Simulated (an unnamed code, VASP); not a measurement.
# Cross-check of Hf between VASP and the unnamed code

Aim: how closely do two programs agree when they are given the same cell, functional and k mesh? The cell is taken from a series of runs on this material, whose earlier steps may have relaxed, scaled, displaced or heated it; both programs get it as it stands.

Calculated with the unnamed code; plane waves, with VASP 6.6.1 beside it; LDA.

**1. Set-up**

The structure is monoclinic, space group P2_1/m (No. 11). Conventional cell: a = 2.981 Å, b = 4.868 Å, c = 5.708 Å, α = 90.00°, β = 100.02°, γ = 90.00°. Nearest to Hf lie 11 Hf at 2.98 to 3.28 Å. Nearest to Hf lie 9 Hf at 2.81 to 3.10 Å.

**2. VASP: single point, LDA, pair 1**

With cell and atoms fixed, the geometry can't cause a difference; cores, projectors, grids and the points listed under the comparison can.

Lines of VASP's logs that name or quote its potential files are left out.

INCAR reads:

```
SYSTEM = Hf
PREC = Accurate
ENCUT = 500
EDIFF = 1E-06
NELM = 120
ISMEAR = 1
SIGMA = 0.2
LREAL = .FALSE.
ALGO = Normal
GGA = CA
NBANDS = 26
LASPH = .TRUE.
LORBIT = 11
LWAVE = .FALSE.
LCHARG = .FALSE.
ISIF = 2
GGA_COMPAT = .FALSE.
KPAR = 2
```

POSCAR reads:

```
Hf
1.0
   -1.7209589871      1.7209589871      1.7209589871
    0.0000000000     -3.4419179742      3.4419179742
    5.1628769613      1.7209589871      1.7209589871
Hf
4
Direct
    0.0663017894      0.0000000000      0.9880531746
    0.6836982106      0.5000000000      0.2619468254
    0.4336982106      0.0000000000      0.5119468254
    0.3163017894      0.5000000000      0.7380531746
```

KPOINTS reads:

```
Automatic mesh
0
Gamma
14 10 8
0 0 0
```

Potentials, in the order of the species: Hf_pv (LDA family, release 64).

Run with:

```
mpirun -np 2 vasp_std
```

Numbers of over 12 decimals in the logs are rounded to 6 here.

Log:

```text
[banner, memory and clock lines left out]
running    2 mpi-ranks, on    1 nodes
 distrk:  each k-point on    1 cores,    2 groups
 distr:  one band on    1 cores,    1 groups

 POSCAR found type information on POSCAR Hf
 POSCAR found :  1 types and       4 ions
 LDA part: xc-table for (Slater(with rela. corr.)+CA(PZ))
 , standard interpolation
 POSCAR, INCAR and KPOINTS ok, starting setup
 FFT: planning ... GRIDC
 FFT: planning ... GRID_SOFT
 FFT: planning ... GRID
 WAVECAR not read
 entering main loop
       N       E                     dE             d eps       ncg     rms          rms(c)
DAV:   1     0.145014622443E+03    0.14501E+03   -0.22076E+04 18144   0.144E+03
DAV:   2    -0.352664402867E+02   -0.18028E+03   -0.17687E+03 21408   0.341E+02
DAV:   3    -0.434592392816E+02   -0.81928E+01   -0.79092E+01 24404   0.440E+01
DAV:   4    -0.436429067053E+02   -0.18367E+00   -0.18183E+00 21660   0.636E+00
DAV:   5    -0.436459889243E+02   -0.30822E-02   -0.30755E-02 23190   0.749E-01    0.936E+01
DAV:   6    -0.426531072075E+02    0.99288E+00   -0.22853E+00 21462   0.835E+00    0.534E+01
DAV:   7    -0.427370512631E+02   -0.83944E-01   -0.60710E+00 22166   0.114E+01    0.112E+01
DAV:   8    -0.422839768402E+02    0.45307E+00   -0.34910E+00 22890   0.733E+00    0.338E+00
DAV:   9    -0.422803678807E+02    0.36090E-02   -0.14726E-01 21236   0.222E+00    0.111E+00
DAV:  10    -0.422789337069E+02    0.14342E-02   -0.13425E-02 21526   0.627E-01    0.622E-01
DAV:  11    -0.422788677785E+02    0.65928E-04   -0.87510E-04 21644   0.166E-01    0.293E-01
DAV:  12    -0.422788642327E+02    0.35458E-05   -0.81932E-05 22462   0.433E-02    0.147E-01
DAV:  13    -0.422788559046E+02    0.83281E-05   -0.30159E-05 22080   0.406E-02    0.160E-02
DAV:  14    -0.422788562485E+02   -0.34390E-06   -0.53283E-06 17216   0.130E-02
   1 F= -.42278856E+02 E0= -.42279653E+02  d E =0.238944E-02
```

Parts of OUTCAR (step 2):

```text
ion  position               nearest neighbor table
   1  0.066  0.000  0.988-   4 2.98   4 2.98   3 3.00   3 3.03   3 3.10   2 3.21   2 3.21   2 3.28
                             2 3.28   4 3.44   4 3.44   3 3.80
   2  0.684  0.500  0.262-   3 2.98   3 2.98   4 3.00   4 3.03   4 3.10   1 3.21   1 3.21   1 3.28
                             1 3.28   3 3.44   3 3.44   4 3.80
   3  0.434  0.000  0.512-   4 2.81   4 2.81   2 2.98   2 2.98   1 3.00   1 3.03   1 3.10   2 3.44
                             2 3.44   4 3.65   4 3.65   1 3.80
   4  0.316  0.500  0.738-   3 2.81   3 2.81   1 2.98   1 2.98   2 3.00   2 3.03   2 3.10   1 3.44
                             1 3.44   3 3.65   3 3.65   2 3.80

  LATTYP: Found a simple monoclinic cell.
 ALAT       =     2.9807884034
 B/A-ratio  =     1.6329931619
 C/A-ratio  =     1.9148542155
 COS(beta)  =    -0.1740776560

 Subroutine GETGRP returns: Found  4 space group operations
 (whereof  2 operations were pure point group operations)

The static configuration has the point symmetry C_1h.
 The point group associated with its full space group is C_2h.

 Found    348 irreducible k-points:

   k-points           NKPTS =    348   k-points in BZ     NKDIM =    348   number of bands    NBANDS=     26

   dimension x,y,z NGX =    24 NGY =   36 NGZ =   42
   dimension x,y,z NGXF=    48 NGYF=   72 NGZF=   84

   ENCUT  =  500.0 eV  36.75 Ry    6.06 a.u.   5.43  8.87 10.41*2*pi/ulx,y,z

   NELECT =      40.0000    total number of electrons

 k-points in reciprocal lattice and weights: Automatic mesh
   0.00000000  0.00000000  0.00000000       0.001
   0.07142857  0.00000000  0.00000000       0.002
   0.14285714  0.00000000  0.00000000       0.002
   0.21428571  0.00000000  0.00000000       0.002
   0.28571429  0.00000000  0.00000000       0.002
   0.35714286  0.00000000  0.00000000       0.002
   0.42857143  0.00000000  0.00000000       0.002
   0.50000000  0.00000000  0.00000000       0.001
   0.00000000  0.10000000  0.00000000       0.002
[...]
0.42857143  0.50000000  0.50000000       0.002
   0.50000000  0.50000000  0.50000000       0.001

 average (electrostatic) potential at core
       1 -36.8210       2 -36.8210       3 -36.5705       4 -36.5705

 E-fermi :   5.1397

 k-point     1 :       0.0000    0.0000    0.0000
  band No.  band energies     occupation
    ...
     16       2.6214      2.00000
     17       4.3047      2.00000
     18       4.3060      2.00000
     19       4.6222      2.00156
     20       4.9163      2.06677
     21       5.3266     -0.03386
     22       6.3247     -0.00000
     23       6.7237     -0.00000
     24       6.9122     -0.00000
     25       6.9637     -0.00000
    ...

 k-point     2 :       0.0714    0.0000    0.0000
  band No.  band energies     occupation
    ...
     16       2.8623      2.00000
     17       4.2532      2.00000
     18       4.2950      2.00000
     19       4.6624      2.00379
     20       4.8541      2.06141
     21       5.4631     -0.04456
     22       6.3748     -0.00000
     23       6.4141     -0.00000
     24       6.8268     -0.00000
     25       6.9348     -0.00000
    ...

 k-point     3 :       0.1429    0.0000    0.0000
  band No.  band energies     occupation
    ...
     16       3.3959      2.00000
     17       4.0990      2.00000
     18       4.2377      2.00000
     19       4.4736      2.00003
     20       5.0322      1.77994
     21       5.6639     -0.00132
     22       5.8596     -0.00000
     23       6.3745     -0.00000
     24       6.5848     -0.00000
     25       7.1536     -0.00000
    ...

  Total        0.5578424      0.9495033      0.9495033     -0.8271908     -0.3001482     -0.8271908
  in kB       10.9594960     18.6541523     18.6541523    -16.2511738     -5.8967775    -16.2511744
  external PRESSURE =      16.0892668 kB  Pullay stress =       0.0000000 kB

  energy-cutoff  :      500.00
  volume of cell :       81.55
      direct lattice vectors                 reciprocal lattice vectors
    -1.720958987  1.720958987  1.720958987    -0.145267843  0.217901765  0.217901765
     0.000000000 -3.441917974  3.441917974     0.000000000 -0.145267843  0.145267843
     5.162876961  1.720958987  1.720958987     0.145267843  0.072633922  0.072633922

 POSITION                                       TOTAL-FORCE (eV/Angst)
 -----------------------------------------------------------------------------------
      4.98709      1.81450      1.81450         0.422699     -0.113811     -0.113811
      0.17578     -0.09354      3.34838        -0.422699      0.113811      0.113811
      1.89674      1.62742      1.62742         0.303389     -0.238946     -0.238946
      3.26614      0.09354      3.53546        -0.303389      0.238946      0.238946
 -----------------------------------------------------------------------------------
    total drift:                                0.000000     -0.000000      0.000000

  FREE ENERGIE OF THE ION-ELECTRON SYSTEM (eV)
  ---------------------------------------------------
  free  energy   TOTEN  =       -42.2788562485 eV

  energy  without entropy=      -42.2812456932  energy(sigma->0) =      -42.27965273

 total charge
# of ion       s       p       d       tot
------------------------------------------
    1        0.405   6.398   1.690   8.492
    2        0.405   6.398   1.690   8.492
    3        0.420   6.376   1.827   8.623
    4        0.420   6.376   1.827   8.623
--------------------------------------------------
tot          1.650  25.546   7.034  34.230

[... 3 further parts left out ...]
```

The run ends at a pressure of 1.61 GPa, with forces up to 0.45 eV/Å.

**3. The unnamed code: single point, LDA, pair 1**

The unnamed code runs on its PAW soft_1 files.

The same cell, functional (in two slightly different forms), mesh and smearing now go to the unnamed code, which takes its cutoff from its data sets.

input.yaml reads:

```yaml
crystal:
  lattice:
    - [-1.7209589871, 1.7209589871, 1.7209589871]
    - [0.0, -3.4419179742, 3.4419179742]
    - [5.1628769613, 1.7209589871, 1.7209589871]
  atoms:
    - { symbol: Hf, position: [0.0663017894, 0.0, -0.0119468254] }
    - { symbol: Hf, position: [0.6836982106, 0.5, 0.2619468254] }
    - { symbol: Hf, position: [0.4336982106, 0.0, 0.5119468254] }
    - { symbol: Hf, position: [0.3163017894, 0.5, 0.7380531746] }
kpoints:
  mp_grid: { grid: [14, 10, 8] }
hamiltonian:
  xc: lda
  pseudopotentials: { kind: paw, paw: { folder: soft_1 }, xc_functional: pbe }
scf:
  occupations: { method: methfessel_paxton, width: 0.2 }
output:
  forces: true
  stress: true
  eigenvalues: true
```

Run with:

```
dft run input.yaml --threads 4 --pin off --max-ram 16384MiB --backend cpu --events-out ev --progress --plain --runs-dir out
```

Log:

```text
Engine: dft, x86_64-unknown-linux-gnu
Pseudopotentials: kind: paw
Pseudopotential: Hf, paw, valence charge 26, recommended cutoff 420 eV (normal), soft_1/Hf.paw
Functional definition: SPW92
  exchange = slater_x
  correlation = pw_c
Crystal: 4 atoms, lattice volume = 81.551 Å³
Basis set: ecut = 420 eV, 1565 PW (Γ)
Bands: 63, of which v1, the nominal top of the filled ones, is band 52 counted from 1 (51 counted from 0)
Symmetry: 4 space group operations
Space group: P21/m (ITA 11), of the structure as read, at distance tolerance 4.3e-5 Å
k-points: 348 of 1120
Non-local potential: Hf, projectors of the file, l = 0: 3, l = 1: 2, l = 2: 2, l = 3: 3
PAW form: soft (Blöchl's): semilocal exchange-correlation on the pseudo side does not see the compensation charge
PAW frozen core: Hf, regenerated for the run's functional, and the local potential with it (the file was generated under x = pbe(κ = 0.804, μ = 0.219515), c = pbe(β = 0.066725))
PAW one-centre angular grid: Hf, 590 points (default); XC on 64 Gauss nodes
Initial density: superposition of atomic densities (chi_scale 0.1, normalization cell)
Initial wavefunctions: pseudopotential atomic-orbital guess
Functional: x = slater, c = lda
SCF iter   1: F=—  HF=-61909.989405 eV  |F-HF|=—  |Δ(HF+E_count)|=         —  Δρ=3.41e-2  dr2=2.00e0  ethr=3.10e-3  ⟨swp⟩=6.1  Hψ=70107  notcnv=0
preconditioner: auto → Kerker (q_TF=auto, 2.841 Å⁻¹)  [metal: Δε(μ)=0.001 eV  Ē_g=16.727 eV  σ=0.200 eV  W_gap=0.01  n_scr=36 (ndim 8)  ℏωp=40.3 eV  f_vac=0.000  D(μ)=5.11/eV (n_scr^D=52)]
SCF iter   2: F=—  HF=-61909.654967 eV  |F-HF|=—  |Δ(HF+E_count)|=   3.34e-1  S|Δr|=    0.00e0  Δρ=1.96e-2  dr2=5.65e-1  ethr=1.92e-3  ⟨swp⟩=2.1  Hψ=27522  notcnv=0  defer=1088
SCF iter   3: F=—  HF=-61909.529243 eV  |F-HF|=—  |Δ(HF+E_count)|=   1.26e-1  S|Δr|=    0.00e0  Δρ=8.01e-3  dr2=7.26e-2  ethr=5.43e-4  ⟨swp⟩=2.3  Hψ=34804  notcnv=0  defer=1088
SCF iter   4: F=—  HF=-61909.471626 eV  |F-HF|=—  |Δ(HF+E_count)|=   5.76e-2  S|Δr|=    0.00e0  Δρ=3.90e-3  dr2=1.00e-2  ethr=6.98e-5  ⟨swp⟩=2.4  Hψ=39672  notcnv=0  defer=1088
SCF iter   5: F=—  HF=-61909.473257 eV  |F-HF|=—  |Δ(HF+E_count)|=   1.63e-3  S|Δr|=    0.00e0  Δρ=9.28e-4  dr2=8.95e-4  ethr=9.63e-6  ⟨swp⟩=2.1  Hψ=38413  notcnv=0  defer=1088
SCF iter   6: F=—  HF=-61909.473120 eV  |F-HF|=—  |Δ(HF+E_count)|=   1.36e-4  S|Δr|=    0.00e0  Δρ=3.98e-4  dr2=2.22e-4  ethr=8.61e-7  ⟨swp⟩=3.8  Hψ=49667  notcnv=0  defer=1088
SCF iter   7: F=—  HF=-61909.472881 eV  |F-HF|=—  |Δ(HF+E_count)|=   2.40e-4  S|Δr|=    0.00e0  Δρ=1.70e-4  dr2=1.76e-5  ethr=2.13e-7  ⟨swp⟩=3.3  Hψ=44570  notcnv=0  defer=1088
SCF iter   8: F=—  HF=-61909.472901 eV  |F-HF|=—  |Δ(HF+E_count)|=   2.06e-5  S|Δr|=    0.00e0  Δρ=4.34e-5  dr2=1.34e-6  ethr=1.69e-8  ⟨swp⟩=4.0  Hψ=45567  notcnv=2  defer=1124
SCF iter   9: F=—  HF=-61909.472902 eV  |F-HF|=—  |Δ(HF+E_count)|=   2.32e-7  S|Δr|=    0.00e0  Δρ=1.06e-5  dr2=1.22e-7  ethr=1.29e-9  ⟨swp⟩=4.7  Hψ=48100  notcnv=0  defer=1124
SCF iter  10: F=-61909.472902 eV  HF=-61909.472902 eV  |F-HF|=6.44e-9  |Δ(HF+E_count)|=   2.52e-8  S|Δr|=    0.00e0  Δρ=3.21e-6  dr2=7.89e-9  ethr=1.00e-12  ⟨swp⟩=6.9  Hψ=260089  notcnv=0
SCF 1 converged in 10 iterations: F = -61909.472902 eV  dr2 = 7.89e-9
  Residual-converged pass: ⟨swp⟩=1.1  Hψ=23414  notcnv=0  max |occ|·‖R‖ = 5.3e-6 eV (tolerance 6.7e-6 eV)  dr2=7.89e-9  dr2_onsite=1.29e-8  max |Δocc| = 5.9e-13
  greatest PAW one-centre occupation: 0.998 electrons in one spin orbital (limit 2), on the Hf atom at site 1 (counted from 0), in its partial waves of l = 3
SCF converged after 10 iterations
Stability not checked: this state was not tested for a lower state beside it, because cold or Methfessel-Paxton smearing, or corrected tetrahedra, fill the levels in a way that the test cannot read (fill_not_monotonic; see scf.lower_state_search)
Free energy (F): -61909.472902 eV
Harris-Foulkes:  -61909.472902 eV  (|F-HF|=6.44e-9)
Internal energy: -61909.475079 eV  (E = F + TS)
E sigma→0 (E₀):  -61909.473446 eV
Entropy (-TS):   0.002178 eV (0.544 meV/atom)
Fermi energy:    19.431350 eV
--- Per-component energies (eV) ---
  E_band       = 144.846495
  E_kinetic    = 1656.282478
  E_local      = -24405.588269  (includes V_loc(G=0)·N_el)
  E_nonlocal   = 284.018434
  E_hartree    = 11950.775684
  E_xc         = -1063.678291
  E_vxc        = -1027.673806  (∫ρ·V_xc dr)
  E_paw        = -29814.412988  (= ΣΔE_a)
  E_vpaw       = -263.741922  (= ΣTr[D̂ρ^β])
  E_aug_tail   = 0.000463  (compensation charges beyond the density's cutoff)
  E_ewald      = -20526.700942
  E_core_change = 9.828352  (= ΣΔE_core)
  E_smearing   = 0.002178  (= −TS)
  E_closure    = -0.000000  (closes the sum)
  Σ components = -61909.472902   (vs F -61909.472902, Δ=0.00e0)
--- Forces (eV/Å), atoms counted from 1 ---
  atom   1  Hf     0.42154058    -0.11513384    -0.11513384
  atom   2  Hf    -0.42154058     0.11513384     0.11513384
  atom   3  Hf     0.29749104    -0.23695184    -0.23695184
  atom   4  Hf    -0.29749104     0.23695184     0.23695184
  max |Σ_I F_I| component: 2.78e-17 eV/Å
--- Stress (GPa, compression-positive) ---
        0.999706      -1.622873      -1.622873
       -1.622874       1.722177      -0.628949
       -1.622874      -0.628949       1.722177
  P = ⅓ Tr σ = 1.4814 GPa (14.814 kbar)
--- Band table (eV; the first three rows and the last of 348) ---
  k-point 0: bands = [... 48 lower, 18.5965, 18.5974, 18.9162, 19.1979, 19.6067, 20.6084, 20.9834, 21.1932, ... 7 higher]
  k-point 1: bands = [... 48 lower, 18.5875, 18.7577, 18.9505, 19.2364, 19.5185, 20.5310, 20.8159, 21.1099, ... 7 higher]
  k-point 2: bands = [... 48 lower, 18.7277, 18.9900, 19.0584, 19.1462, 19.4414, 20.3587, 20.4055, 20.8708, ... 7 higher]
  k-point 347: bands = [... 48 lower, 17.9498, 17.9498, 18.8453, 18.8453, 20.2622, 20.2622, 21.2591, 21.2591, ... 7 higher]
```

It took 35 s on 4 threads of Intel Xeon Platinum 8259CL at 2.50GHz (Skylake/Cascade Lake), shared host; peak memory 1.4 GiB.

The run ends at a pressure of 1.48 GPa, with forces up to 0.45 eV/Å.

**4. Side by side**

Known differences besides the potentials themselves: the two LDA forms differ slightly; the data sets hold 104 valence electrons in the unnamed code (on its PAW soft_1 files) and 40 in VASP; the cutoff is 420 eV in the unnamed code and 500 eV in VASP; VASP's log shows a relativistic correction to its local exchange, the unnamed code's none. Total energies have different zeros and are not compared.

Compared:

```csv
quantity,unnamed code,VASP,difference
pressure (GPa),1.48,1.61,-0.13
```

Forces (eV/Å; atoms numbered as in POSCAR):

```csv
atom,"unnamed code x, y, z","VASP x, y, z"
Hf1,"0.422, -0.115, -0.115","0.423, -0.114, -0.114"
Hf2,"-0.422, 0.115, 0.115","-0.423, 0.114, 0.114"
Hf3,"0.297, -0.237, -0.237","0.303, -0.239, -0.239"
Hf4,"-0.297, 0.237, 0.237","-0.303, 0.239, 0.239"
```

The forces differ by 2.8 meV/Å r.m.s., which is 1.1 % of the r.m.s. force of 0.262 eV/Å (both taken over all components).

**5. VASP: single point, LDA, pair 2**

With cell and atoms fixed, the geometry can't cause a difference; cores, projectors, grids and the points listed under the comparison can.

INCAR is that of step 2.

POSCAR reads:

```
Hf
1.0
   -1.7209589871      1.7209589871      1.7209589871
    0.0000000000     -3.4419179742      3.4419179742
    5.1628769613      1.7209589871      1.7209589871
Hf
4
Direct
    0.0964389664      0.0000000000      0.9826227993
    0.6535610336      0.5000000000      0.2673772007
    0.4035610336      0.0000000000      0.5173772007
    0.3464389664      0.5000000000      0.7326227993
```

KPOINTS is that of step 2.

Run with:

```
mpirun -np 2 vasp_std
```

Log:

```text
[... set-up lines as in an earlier step ...]
 entering main loop
       N       E                     dE             d eps       ncg     rms          rms(c)
DAV:   1     0.145251145232E+03    0.14525E+03   -0.22005E+04 18136   0.144E+03
DAV:   2    -0.352599770339E+02   -0.18051E+03   -0.17704E+03 21422   0.342E+02
DAV:   3    -0.434629463236E+02   -0.82030E+01   -0.79356E+01 24358   0.442E+01
DAV:   4    -0.436464678036E+02   -0.18352E+00   -0.18176E+00 21906   0.640E+00
[...]
DAV:  12    -0.421923249650E+02   -0.34065E-05   -0.25504E-04 21310   0.815E-02    0.131E-01
DAV:  13    -0.421923188657E+02    0.60993E-05   -0.44251E-05 22638   0.465E-02    0.165E-02
DAV:  14    -0.421923193120E+02   -0.44627E-06   -0.71243E-06 18168   0.152E-02
   1 F= -.42192319E+02 E0= -.42190770E+02  d E =-.464903E-02
```

OUTCAR, selected parts (step 5):

```text
  Total        2.2270659      1.0904908      1.0904908     -0.8506166     -0.8627866     -0.8506167
  in kB       43.7534293     21.4240247     21.4240247    -16.7114029    -16.9504976    -16.7114034
  external PRESSURE =      28.8671595 kB  Pullay stress =       0.0000000 kB

 POSITION                                       TOTAL-FORCE (eV/Angst)
 -----------------------------------------------------------------------------------
      4.90719      1.85702      1.85702         0.891136     -0.291485     -0.291485
      0.25568     -0.13606      3.30586        -0.891136      0.291485      0.291485
      1.97664      1.58490      1.58490        -0.203792     -0.258337     -0.258337
      3.18623      0.13606      3.57798         0.203792      0.258337      0.258337
 -----------------------------------------------------------------------------------
    total drift:                                0.000000     -0.000000      0.000000

  FREE ENERGIE OF THE ION-ELECTRON SYSTEM (eV)
  ---------------------------------------------------
  free  energy   TOTEN  =       -42.1923193120 eV

  energy  without entropy=      -42.1876702780  energy(sigma->0) =      -42.19076963

[... 2 parts as in an earlier step ...]

[... 1 further part left out ...]
[key lines of the parts left out:]
E-fermi :   5.1534
```

The run ends at a pressure of 2.89 GPa, with forces up to 0.98 eV/Å.

**6. The unnamed code: single point, LDA, pair 2**

The same cell, functional (in two slightly different forms), mesh and smearing now go to the unnamed code, which takes its cutoff from its data sets.

The cell is taken from a series of runs on this material, whose earlier steps may have relaxed, scaled, displaced or heated it; both programs get it as it stands.

input.yaml, the sections that differ from step 3:

```yaml
crystal:
  lattice:
    - [-1.7209589871, 1.7209589871, 1.7209589871]
    - [0.0, -3.4419179742, 3.4419179742]
    - [5.1628769613, 1.7209589871, 1.7209589871]
  atoms:
    - { symbol: Hf, position: [0.0964389664, 0.0, -0.0173772007] }
    - { symbol: Hf, position: [0.6535610336, 0.5, 0.2673772007] }
    - { symbol: Hf, position: [0.4035610336, 0.0, 0.5173772007] }
    - { symbol: Hf, position: [0.3464389664, 0.5, 0.7326227993] }
output:
  forces: true
  stress: true
  eigenvalues: true
  write_density: true
  write_potential: true
  elf: true
  volumetric_format: npy
# kpoints, hamiltonian, scf: as in step 3
```

Run with:

```
dft run input.yaml --threads 4 --pin off --max-ram 16384MiB --backend cpu --events-out ev --progress --plain --runs-dir out
```

Log:

```text
[...]
Crystal: 4 atoms, lattice volume = 81.551 Å³
Basis set: ecut = 420 eV, 1565 PW (Γ)
Bands: 63, of which v1, the nominal top of the filled ones, is band 52 counted from 1 (51 counted from 0)
Symmetry: 4 space group operations
[...]
k-points: 348 of 1120
[...]
k-point 0: bands = [... 48 lower, 18.5489, 18.5764, 19.0222, 19.0658, 19.8326, 20.2975, 20.9884, 21.4926, ... 7 higher]
  k-point 1: bands = [... 48 lower, 18.5663, 18.7094, 19.0168, 19.1898, 19.6963, 20.2333, 20.8216, 21.3658, ... 7 higher]
  k-point 2: bands = [... 48 lower, 18.7197, 18.9928, 19.0536, 19.2424, 19.4011, 20.1566, 20.4179, 21.0491, ... 7 higher]
  k-point 347: bands = [... 48 lower, 17.8246, 17.8246, 18.9254, 18.9254, 19.9875, 19.9875, 21.0605, 21.0605, ... 7 higher]
[key lines of the parts left out:]
SCF converged after 10 iterations
Free energy (F): -61909.384079 eV
Fermi energy:    19.445174 eV
P = ⅓ Tr σ = 2.8052 GPa (28.052 kbar)
```

It took 40 s on 4 threads of Intel Xeon Platinum 8259CL at 2.50GHz (Skylake/Cascade Lake), shared host; peak memory 1.3 GiB.

The run ends at a pressure of 2.81 GPa, with forces up to 0.99 eV/Å.

(Continued in part 2 of 2.)

[Lines on the potential files, build, host, timing and source positions are cut from VASP's logs without a mark.]

[Logs are printed without paths, hosts, clocks, repeated set-up lines and the standing remarks that a program may print on its own settings, such as how far it seeks lower states.]

[Hosts, paths, dates, database ids (printed as entryN), source tags and the programs' standing remarks are cut or masked in the printed files.]

[VASP runs that did not converge can be left out without a line of their own.]
